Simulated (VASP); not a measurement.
A 71-atom supercell of ZnO (wurtzite) holds O vacancy in charge state +2. It is relaxed twice, with the total moment held at 0 and at 2 μB. Level of theory: PBE GGA, VASP's PBE PAW potentials (set 64) (plane waves; VASP 6.6.1). Run with PREC = Normal, LREAL = Auto, ISYM = 0, NELECT = 640.0, EDIFF = 1E-5, 400 eV cut-off, 1×1×1 Γ-centred mesh, Gaussian smearing of 0.050 eV, potentials Zn O.

The cell is charged, with a uniform compensating background. The supercell is sampled at Γ alone, which is coarse: total energies, pressure and levels can be off, energies of defects by several tenths of an eV.

Problem. Which spin state lies lower, and by how much?

Solution. The state with 0 μB lies lower, by 0.52 eV. It has all electrons paired and a gap of 0.55 eV between filled and empty levels; the state with 2 μB lifts an electron across this gap. PBE makes the gap of ZnO far too small, so the splitting is a feature of this level and not an estimate of the real one.

The cell is a supercell with a defect, built from ZnO (wurtzite).
